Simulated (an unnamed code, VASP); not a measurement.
## Cross-check of Ta2S2N (Ta2NS2 MXene monolayer) between VASP and the unnamed code

One calculation is typed for both programs; each brings its own data sets. How far apart do they land? The cell is taken from a series of runs on this material, whose earlier steps may have relaxed, scaled, displaced or heated it; both programs get it as it stands.

Method: plane waves, with VASP 6.6.1 beside it; PBE with D3(BJ) and PBE, spin-orbit coupling, in the unnamed code.

**1. The structure**

The cell holds 5 atoms: 2 S, 2 Ta and 1 N. Its edges and angles: a = 3.283 Å, b = 3.283 Å, c = 23.456 Å, α = 90.0°, β = 90.0°, γ = 120.0°. Vacuum lies along c.

**2. The unnamed code: single point, PBE with D3(BJ)**

The unnamed code runs on its PAW soft_1 files.

With cell and atoms fixed, the geometry can't cause a difference; cores, projectors, grids and the points listed under the comparison can.

input.yaml reads:

```yaml
crystal:
  lattice:
    - [3.2834979118, 0.0, 0.0]
    - [-1.6417489559, 2.8435926049, 0.0]
    - [0.0, 0.0, 23.4562861537]
  atoms:
    - { symbol: S, position: [0.3333333333, 0.6666666667, 0.3836924542] }
    - { symbol: Ta, position: [0.6666666667, 0.3333333333, 0.4514701293] }
    - { symbol: "N", position: [0.0, 0.0, 0.5] }
    - { symbol: Ta, position: [0.3333333333, 0.6666666667, 0.5485298707] }
    - { symbol: S, position: [0.6666666667, 0.3333333333, 0.6163075458] }
kpoints:
  mp_grid: { grid: [18, 18, 1] }
  band_path:
    path: [[0, 0, 0], [0.5, 0, 0], [0.33333333, 0.33333333, 0], [0, 0, 0]]
    npoints: 16
hamiltonian:
  xc: pbe
  dispersion: d3bj
  pseudopotentials: { kind: paw, paw: { folder: soft_1 } }
scf:
  occupations: { method: fermi_dirac, width: 0.05 }
  convergence: { dr2_threshold: 1.0e-10 }
efield:
  axis: 3
  dipole_correction: true
  ramp_position: 0.97
  ramp_width: 0.06
  amplitude: 0
output:
  dos: { projected: true, e_range: [-6, 5] }
  bader: true
  write_potential: true
  write_density: true
  volumetric_format: npy
  elf: true
```

Run with:

```bash
$ dft run input.yaml --threads 4 --pin off --max-ram 6144MiB --backend cpu --events-out ev --progress --plain --runs-dir out
```

Numbers of over 12 decimals in the logs are rounded to 6 here.

Output:

```text
Engine: dft, aarch64-unknown-linux-gnu
Pseudopotentials: kind: paw
Pseudopotential: S, paw, valence charge 6, recommended cutoff 420 eV (normal), soft_1/S.paw
Pseudopotential: Ta, paw, valence charge 13, recommended cutoff 420 eV (normal), soft_1/Ta.paw
Pseudopotential: N, paw, valence charge 5, recommended cutoff 420 eV (normal), soft_1/N.paw
Functional definition: PBE
  parameter kappa = 0.804
  parameter beta = 0.066725
  exchange = pbe_x(kappa = kappa, mu = beta*pi^2/3)
  correlation = pbe_c(beta = beta)
Crystal: 5 atoms, lattice volume = 219.010 Å³
Basis set: ecut = 420 eV, 4363 PW (Γ)
Bands: 27, of which v1, the nominal top of the filled ones, is band 22 counted from 1 (21 counted from 0)
Symmetry: 6 space group operations
k-points: 37 of 324 (time reversal used)
Non-local potential: S, projectors of the file, l = 0: 2, l = 1: 2, l = 2: 1
Non-local potential: Ta, projectors of the file, l = 0: 3, l = 1: 2, l = 2: 2, l = 3: 1
Non-local potential: N, projectors of the file, l = 0: 2, l = 1: 2, l = 2: 1
PAW form: soft (Blöchl's): semilocal exchange-correlation on the pseudo side does not see the compensation charge
PAW one-centre angular grid: S, 110 points (default); XC on 64 Gauss nodes
PAW one-centre angular grid: Ta, 590 points (default); XC on 64 Gauss nodes
PAW one-centre angular grid: N, 110 points (default); XC on 64 Gauss nodes
Initial density: superposition of atomic densities (neutral atoms: chi_scale 0, normalization atom)
Initial wavefunctions: pseudopotential atomic-orbital guess
Functional: x = pbe(κ = 0.804, μ = 0.219515), c = pbe(β = 0.066725)
SCF iter   1: F=—  HF=-22063.733554 eV  |F-HF|=—  |Δ(HF+E_count)|=         —  Δρ=5.40e-2  dr2=8.55e0  ethr=3.10e-3  p=-0.000 e·Å  D=-1.95e-14 V/Å  ΔV_dip=0.00 eV  dr2_dipole=1.28e-8  V_vac-E_F(+/−)=6.26/6.26 eV  ⟨swp⟩=10.2  Hψ=6347  notcnv=0
efield: sawtooth ramp at fractional position 0.9700 (set: `efield.ramp_position`, or a place that a band, a saddle search or an elastic batch's reference lends), width 0.0600; the density the first Hamiltonian is built on has a dipole p = -0.000 e·Å; the dipole correction subtracts the counter field D = -1.95e-14 V/Å, which shifts the + side's vacuum level by +0.00 eV against the − side's; the planar-averaged density in the ramp window peaks in size at 5.3e-7 e/Å³
preconditioner: auto → LDOS  [metal: Δε(μ)=0.043 eV  Ē_g=9.544 eV  σ=0.050 eV  W_gap=0.21  n_scr=14 (ndim 8)  ℏωp=13.0 eV  f_vac=0.617  D(μ)=1.60/eV (n_scr^D=8)  β→1.0]
SCF iter   2: F=—  HF=-22062.391348 eV  |F-HF|=—  |Δ(HF+E_count)|=    1.34e0  Δρ=4.18e-2  dr2=4.21e0  ethr=3.10e-3  p=0.000 e·Å  D=6.06e-5 V/Å  ΔV_dip=-0.00 eV  dr2_dipole=7.53e-8  V_vac-E_F(+/−)=3.97/3.97 eV  ⟨swp⟩=4.7  Hψ=3036  notcnv=0  defer=10
SCF iter   3: F=—  HF=-22061.498704 eV  |F-HF|=—  |Δ(HF+E_count)|=   8.93e-1  Δρ=4.67e-3  dr2=8.51e-2  ethr=3.10e-3  p=-0.000 e·Å  D=-1.64e-5 V/Å  ΔV_dip=0.00 eV  dr2_dipole=2.84e-8  V_vac-E_F(+/−)=5.29/5.29 eV  ⟨swp⟩=4.1  Hψ=2703  notcnv=0  defer=11
SCF iter   4: F=—  HF=-22061.490557 eV  |F-HF|=—  |Δ(HF+E_count)|=   8.15e-3  Δρ=1.74e-3  dr2=2.61e-2  ethr=1.98e-4  p=0.000 e·Å  D=1.57e-5 V/Å  ΔV_dip=-0.00 eV  dr2_dipole=1.12e-8  V_vac-E_F(+/−)=4.94/4.94 eV  ⟨swp⟩=3.0  Hψ=1873  notcnv=0  defer=6
SCF iter   5: F=—  HF=-22061.486605 eV  |F-HF|=—  |Δ(HF+E_count)|=   3.95e-3  Δρ=3.63e-4  dr2=1.42e-4  ethr=6.07e-5  p=-0.000 e·Å  D=-6.98e-7 V/Å  ΔV_dip=0.00 eV  dr2_dipole=7.05e-12  V_vac-E_F(+/−)=5.05/5.05 eV  ⟨swp⟩=2.0  Hψ=1415  notcnv=0  defer=6
SCF iter   6: F=—  HF=-22061.486735 eV  |F-HF|=—  |Δ(HF+E_count)|=   1.30e-4  Δρ=8.68e-5  dr2=6.68e-6  ethr=3.29e-7  p=0.000 e·Å  D=7.16e-7 V/Å  ΔV_dip=-0.00 eV  dr2_dipole=7.64e-12  V_vac-E_F(+/−)=5.05/5.05 eV  ⟨swp⟩=3.2  Hψ=2192  notcnv=0  defer=6
SCF iter   7: F=—  HF=-22061.486754 eV  |F-HF|=—  |Δ(HF+E_count)|=   1.89e-5  Δρ=1.73e-5  dr2=5.22e-7  ethr=1.55e-8  p=-0.000 e·Å  D=-6.69e-7 V/Å  ΔV_dip=0.00 eV  dr2_dipole=1.24e-11  V_vac-E_F(+/−)=5.05/5.05 eV  ⟨swp⟩=2.7  Hψ=2017  notcnv=0  defer=6
SCF iter   8: F=—  HF=-22061.486660 eV  |F-HF|=—  |Δ(HF+E_count)|=   9.40e-5  Δρ=4.51e-6  dr2=2.61e-8  ethr=1.22e-9  p=0.000 e·Å  D=3.67e-7 V/Å  ΔV_dip=-0.00 eV  dr2_dipole=2.20e-12  V_vac-E_F(+/−)=5.05/5.05 eV  ⟨swp⟩=2.8  Hψ=2046  notcnv=0  defer=6
SCF iter   9: F=—  HF=-22061.486660 eV  |F-HF|=—  |Δ(HF+E_count)|=   7.90e-8  Δρ=8.75e-7  dr2=9.35e-10  ethr=6.08e-11  p=-0.000 e·Å  D=-3.03e-7 V/Å  ΔV_dip=0.00 eV  dr2_dipole=2.83e-12  V_vac-E_F(+/−)=5.05/5.05 eV  ⟨swp⟩=2.7  Hψ=2040  notcnv=0  defer=6
SCF iter  10: F=-22061.486660 eV  HF=-22061.486660 eV  |F-HF|=9.82e-11  |Δ(HF+E_count)|=   3.47e-9  Δρ=2.03e-7  dr2=5.38e-11  ethr=1.00e-12  p=0.000 e·Å  D=2.61e-7 V/Å  ΔV_dip=-0.00 eV  dr2_dipole=2.19e-12  V_vac-E_F(+/−)=5.05/5.05 eV  ⟨swp⟩=8.0  Hψ=4032  notcnv=0
SCF 1 converged in 10 iterations: F = -22061.486660 eV  dr2 = 5.38e-11
  greatest PAW one-centre occupation: 0.999 electrons in one spin orbital (limit 2), on the Ta atom at site 1 (counted from 0), in its partial waves of l = 0
NSCF: frozen V_eff on 49 k-points
efield: sawtooth ramp at fractional position 0.9700 (kept from the solve that this one continues, or follows in the run), width 0.0600; the density the first Hamiltonian is built on has a dipole p = 0.000 e·Å; the dipole correction subtracts the counter field D = 2.61e-7 V/Å, which shifts the + side's vacuum level by -0.00 eV against the − side's; the planar-averaged density in the ramp window peaks in size at 6.7e-7 e/Å³
WARN: The output density's exchange-correlation potential varies sharply where the density is thin. Do not read a vacuum level from v_tot or v_xc, or from such a field of the output density. On a cell that repeats whose density bears no net charge and no dipole along the vacuum's axis use v_es (v_loc + v_h of the components); under efield.dipole_correction with no amplitude use v_es + v_field, which holds any externa [...]
SCF converged after 10 iterations
Free energy (F): -22061.486660 eV
Harris-Foulkes:  -22061.486660 eV  (|F-HF|=9.82e-11)
Internal energy: -22061.475368 eV  (E = F + TS)
E sigma→0 (E₀):  -22061.481014 eV
Entropy (-TS):   -0.011292 eV (-2.258 meV/atom)
Fermi energy:    1.605436 eV
Dipole field:    D = -0.000002 V/Å  (p = -0.000002 e·Å, saw-weighted, corrected)
Work function:   Φ+ = 5.0547 eV   Φ− = 5.0547 eV
Levels:          The Fermi level and band energies are counted from a zero that moves with the ramp; work functions are not
--- Per-component energies (eV) ---
  E_band       = -813.455158
  E_kinetic    = 1128.506813
  E_local      = -39995.023920  (includes V_loc(G=0)·N_el)
  E_nonlocal   = 82.634516
  E_hartree    = 19463.143857
  E_xc         = -881.258063
  E_vxc        = -710.141270  (∫ρ·V_xc dr)
  E_paw        = -17954.533106  (= ΣΔE_a)
  E_vpaw       = -245.719706  (= ΣTr[D̂ρ^β])
  E_aug_tail   = 0.001042  (compensation charges beyond the density's cutoff)
  E_efield     = 0.000000  (sawtooth field / dipole correction)
  E_vefield    = 0.000000  (∫n·V_field dr)
  E_ewald      = 16096.781233
  E_disp       = -1.727740  (pairwise vdW)
  E_smearing   = -0.011292  (= −TS)
  E_closure    = -0.000000  (closes the sum)
  Σ components = -22061.486660   (vs F -22061.486660, Δ=0.00e0)
--- Band table (eV; the first three rows and the last of 37) ---
  k-point 0: bands = [... 18 lower, 0.2168, 0.2168, 0.4694, 0.4694, 1.2308, 2.2651, 3.0325, 3.0325, ... 1 higher]
  k-point 1: bands = [... 18 lower, -0.2341, -0.1170, 0.5451, 0.7977, 1.3468, 2.4189, 3.0040, 3.0839, ... 1 higher]
  k-point 2: bands = [... 18 lower, -0.6715, -0.4724, 0.2996, 1.1487, 1.6088, 2.6849, 3.1144, 3.2753, ... 1 higher]
  k-point 36: bands = [... 18 lower, -2.2754, -2.2754, 1.4354, 1.4354, 2.1110, 4.1640, 4.1640, 4.5614, ... 1 higher]
--- Bader charges: 5 sites ---
  site symbol  charge [e]  shift [e]
     0      S     -0.9015     0.0044
     1     Ta      1.8102     0.0072
     2      N     -1.8175     0.0056
     3     Ta      1.8102     0.0072
     4      S     -0.9015     0.0044
  estimated error of the sums over rays = 8.6e-4 e
```

Elapsed: 26 s, on 4 threads of Arm Neoverse V1, shared host; peak memory 0.61 GiB.

Reading the cycles: dr2 is the Hartree energy of the density residual (eV), the measure of convergence; HF is the Harris–Foulkes estimate of the energy, which meets the free energy F at convergence.

**3. VASP: single point, PBE with D3(BJ)**

The same cell, functional, mesh and smearing now go to VASP, with its own data sets.

Lines of VASP's logs that name or quote its potential files are left out.

INCAR reads:

```
SYSTEM = Ta2S2N
PREC = Accurate
ENCUT = 520
EDIFF = 1E-06
NELM = 120
ISMEAR = -1
SIGMA = 0.05
LREAL = .FALSE.
ALGO = Normal
GGA = PE
IVDW = 12
NBANDS = 25
LASPH = .TRUE.
LORBIT = 11
LWAVE = .FALSE.
LCHARG = .FALSE.
ISIF = 2
LDIPOL = .TRUE.
IDIPOL = 3
DIPOL = 0.5 0.5 0.5
LVHAR = .TRUE.
GGA_COMPAT = .FALSE.
NELMDL = -8
KPAR = 2
```

POSCAR reads:

```
Ta2S2N
1.0
    3.2834979118      0.0000000000      0.0000000000
   -1.6417489559      2.8435926049      0.0000000000
    0.0000000000      0.0000000000     23.4562861537
S Ta N
2 2 1
Direct
    0.3333333333      0.6666666667      0.3836924542
    0.6666666667      0.3333333333      0.6163075458
    0.6666666667      0.3333333333      0.4514701293
    0.3333333333      0.6666666667      0.5485298707
    0.0000000000      0.0000000000      0.5000000000
```

KPOINTS reads:

```
Automatic mesh
0
Gamma
18 18 1
0 0 0
```

PAW data sets: S, Ta_pv and N (PBE family, release 64).

Run with:

```bash
$ mpirun -np 2 vasp_std
```

Output:

```text
[banner, memory and clock lines left out]
running    2 mpi-ranks, on    1 nodes
 distrk:  each k-point on    1 cores,    2 groups
 distr:  one band on    1 cores,    1 groups

 POSCAR found type information on POSCAR S TaN
 POSCAR found :  3 types and       5 ions
 LDA part: xc-table for (Slater+PW92), standard interpolation
 POSCAR, INCAR and KPOINTS ok, starting setup
 FFT: planning ... GRIDC
 FFT: planning ... GRID_SOFT
 FFT: planning ... GRID
 WAVECAR not read
 entering main loop
       N       E                     dE             d eps       ncg     rms          rms(c)
DAV:   1     0.310507899476E+03    0.31051E+03   -0.19425E+04  2186   0.128E+03
DAV:   2    -0.204287258654E+02   -0.33094E+03   -0.32478E+03  2347   0.305E+02
DAV:   3    -0.489186500183E+02   -0.28490E+02   -0.28203E+02  2445   0.856E+01
DAV:   4    -0.497409420282E+02   -0.82229E+00   -0.81871E+00  2412   0.156E+01
DAV:   5    -0.497679846390E+02   -0.27043E-01   -0.27015E-01  2546   0.256E+00
DAV:   6    -0.497690291397E+02   -0.10445E-02   -0.10443E-02  2539   0.517E-01
DAV:   7    -0.497690666861E+02   -0.37546E-04   -0.37542E-04  2635   0.909E-02
DAV:   8    -0.497690681111E+02   -0.14250E-05   -0.14248E-05  2435   0.173E-02    0.306E+01
DAV:   9    -0.456075100084E+02    0.41616E+01   -0.22159E+01  2240   0.271E+01    0.150E+01
DAV:  10    -0.453961586015E+02    0.21135E+00   -0.18826E+00  2321   0.823E+00    0.569E+00
DAV:  11    -0.453571738892E+02    0.38985E-01   -0.28364E-01  2484   0.332E+00    0.648E-01
DAV:  12    -0.453531386665E+02    0.40352E-02   -0.54740E-02  2410   0.120E+00    0.691E-01
DAV:  13    -0.453519869787E+02    0.11517E-02   -0.47372E-03  2444   0.430E-01    0.353E-01
DAV:  14    -0.453508521117E+02    0.11349E-02   -0.24951E-03  2388   0.305E-01    0.982E-02
[...]
DAV:  20    -0.453510551213E+02   -0.45297E-04   -0.11401E-05  2235   0.171E-02    0.178E-02
DAV:  21    -0.453510876682E+02   -0.32547E-04   -0.90995E-06  2258   0.160E-02    0.357E-03
DAV:  22    -0.453511136580E+02   -0.25990E-04   -0.17601E-06  1759   0.658E-03    0.144E-03
DAV:  23    -0.453511267985E+02   -0.13140E-04   -0.40688E-07  1479   0.327E-03    0.199E-03
DAV:  24    -0.453511306001E+02   -0.38016E-05   -0.32903E-07  1468   0.197E-03    0.615E-04
DAV:  25    -0.453511324080E+02   -0.18080E-05   -0.65059E-08  1284   0.106E-03    0.293E-04
DAV:  26    -0.453511351889E+02   -0.27809E-05   -0.13160E-07  1388   0.972E-04    0.443E-04
DAV:  27    -0.453511358440E+02   -0.65508E-06   -0.31562E-08  1044   0.957E-04
   1 F= -.47078672E+02 E0= -.47073035E+02  d E =-.112745E-01
```

OUTCAR, selected parts (step 3):

```text
ion  position               nearest neighbor table
   1  0.333  0.667  0.384-   3 2.47   3 2.47   3 2.47
   2  0.667  0.333  0.616-   4 2.47   4 2.47   4 2.47
   3  0.667  0.333  0.451-   5 2.21   5 2.21   5 2.21   1 2.47   1 2.47   1 2.47   4 2.96   4 2.96
                             4 2.96
   4  0.333  0.667  0.549-   5 2.21   5 2.21   5 2.21   2 2.47   2 2.47   2 2.47   3 2.96   3 2.96
                             3 2.96
   5  0.000  0.000  0.500-   3 2.21   4 2.21   3 2.21   4 2.21   3 2.21   4 2.21

  LATTYP: Found a hexagonal cell.
 ALAT       =     3.2834979118
 C/A-ratio  =     7.1436884639

 Subroutine GETGRP returns: Found 12 space group operations
 (whereof 12 operations were pure point group operations)

The static configuration has the point symmetry D_3d.

 Found     37 irreducible k-points:

   k-points           NKPTS =     37   k-points in BZ     NKDIM =     37   number of bands    NBANDS=     25

   dimension x,y,z NGX =    24 NGY =   24 NGZ =  180
   dimension x,y,z NGXF=    48 NGYF=   48 NGZF=  360

   ENCUT  =  520.0 eV  38.22 Ry    6.18 a.u.   6.11  6.11 43.61*2*pi/ulx,y,z

   NELECT =      39.0000    total number of electrons

 k-points in reciprocal lattice and weights: Automatic mesh
   0.00000000  0.00000000  0.00000000       0.003
   0.05555556 -0.00000000  0.00000000       0.019
   0.11111111 -0.00000000  0.00000000       0.019
   0.16666667  0.00000000  0.00000000       0.019
   0.22222222 -0.00000000  0.00000000       0.019
   0.27777778  0.00000000  0.00000000       0.019
   0.33333333  0.00000000  0.00000000       0.019
   0.38888889  0.00000000  0.00000000       0.019
   0.44444444 -0.00000000  0.00000000       0.019
[...]
0.33333333  0.27777778  0.00000000       0.037
   0.33333333  0.33333333  0.00000000       0.006

 dipolmoment           0.000000      0.000000      0.000000 electrons x Angstroem

 average (electrostatic) potential at core
       1 -92.6729       2 -92.6729       3 -44.8224       4 -44.8224       5 -71.6198

 E-fermi :  -0.8456

 k-point     1 :       0.0000    0.0000    0.0000
  band No.  band energies     occupation
    ...
     17      -2.2399      2.00000
     18      -2.2399      2.00000
     19      -1.9705      2.00000
     20      -1.9705      2.00000
     21      -1.2292      1.99907
     22      -0.1802      0.00000
     23       0.5762      0.00000
     24       0.5762      0.00000
     25       1.6731      0.00000

 k-point     2 :       0.0556   -0.0000    0.0000
  band No.  band energies     occupation
    ...
     17      -2.6838      2.00000
     18      -2.5684      2.00000
     19      -1.9050      2.00000
     20      -1.6481      2.00000
     21      -1.1084      1.98963
     22      -0.0268      0.00000
     23       0.5487      0.00000
     24       0.6276      0.00000
     25       1.8174      0.00000

 k-point     3 :       0.1111   -0.0000    0.0000
  band No.  band energies     occupation
    ...
     17      -3.1245      2.00000
     18      -2.9232      2.00000
     19      -2.1538      2.00000
     20      -1.2991      1.99977
     21      -0.8419      0.96309
     22       0.2352      0.00000
     23       0.6631      0.00000
     24       0.8194      0.00000
     25       1.7755      0.00000

 Edisp (eV)   -1.72754

  Total       0.10287     0.10287     0.10151    -0.00000     0.00000     0.00000
  in kB       0.75257     0.75257     0.74264    -0.00000     0.00000     0.00000
  external pressure =        0.75 kB  Pullay stress =        0.00 kB

  energy-cutoff  :      520.00
  volume of cell :      219.01
      direct lattice vectors                 reciprocal lattice vectors
     3.283497912  0.000000000  0.000000000     0.304553262  0.175833908  0.000000000
    -1.641748956  2.843592605  0.000000000     0.000000000  0.351667816  0.000000000
     0.000000000  0.000000000 23.456286154     0.000000000  0.000000000  0.042632495

 POSITION                                       TOTAL-FORCE (eV/Angst)
 -----------------------------------------------------------------------------------
     -0.00000      1.89573      9.00000        -0.000000     -0.000000     -0.023493
      1.64175      0.94786     14.45629         0.000000      0.000000      0.023493
      1.64175      0.94786     10.58981        -0.000000      0.000000     -0.009432
     -0.00000      1.89573     12.86647         0.000000      0.000000      0.009432
      0.00000      0.00000     11.72814         0.000000      0.000000     -0.000000
 -----------------------------------------------------------------------------------
    total drift:                               -0.000000     -0.000000      0.000000

  FREE ENERGIE OF THE ION-ELECTRON SYSTEM (eV)
  ---------------------------------------------------
  free  energy   TOTEN  =       -47.0786722881 eV

  energy  without entropy=      -47.0673978028  energy(sigma->0) =      -47.07303505

 vacuum level on the upper side and lower side of the slab         4.189         4.189

 total charge
# of ion       s       p       d       tot
------------------------------------------
    1        1.354   2.401   0.000   3.755
    2        1.354   2.401   0.000   3.755
    3        0.294   6.220   2.374   8.887
    4        0.294   6.220   2.374   8.887
    5        1.242   2.487   0.000   3.729
--------------------------------------------------
tot          4.537  19.729   4.747  29.013

[... 3 further parts left out ...]
```

This run has no spin polarisation. Its electron count is odd, so without a moment it is a metal by construction.

**4. Differences**

Known differences besides the potentials themselves: the data sets hold 43 valence electrons in the unnamed code (on its PAW soft_1 files) and 39 in VASP; the cutoff is 420 eV in the unnamed code and 520 eV in VASP. Total energies have different zeros and are not compared.

Compared:

```csv
quantity,unnamed code,VASP,difference
"work function, lower of the two faces (eV)",5.05,5.03,+0.02
"work function, higher of the two faces (eV)",5.05,5.03,+0.02
```

Where the cell holds vacuum, a pressure given here is an average over it and none of the material.

(Part 1 of 2 ends here.)

[Lines on the potential files, build, host, timing and source positions are cut from VASP's logs without a mark.]

[Logs are printed without paths, hosts, clocks, repeated set-up lines and the standing remarks that a program may print on its own settings, such as how far it seeks lower states.]

[Hosts, paths, dates, database ids (printed as entryN), source tags and the programs' standing remarks are cut or masked in the printed files.]

[VASP runs that did not converge can be left out without a line of their own.]
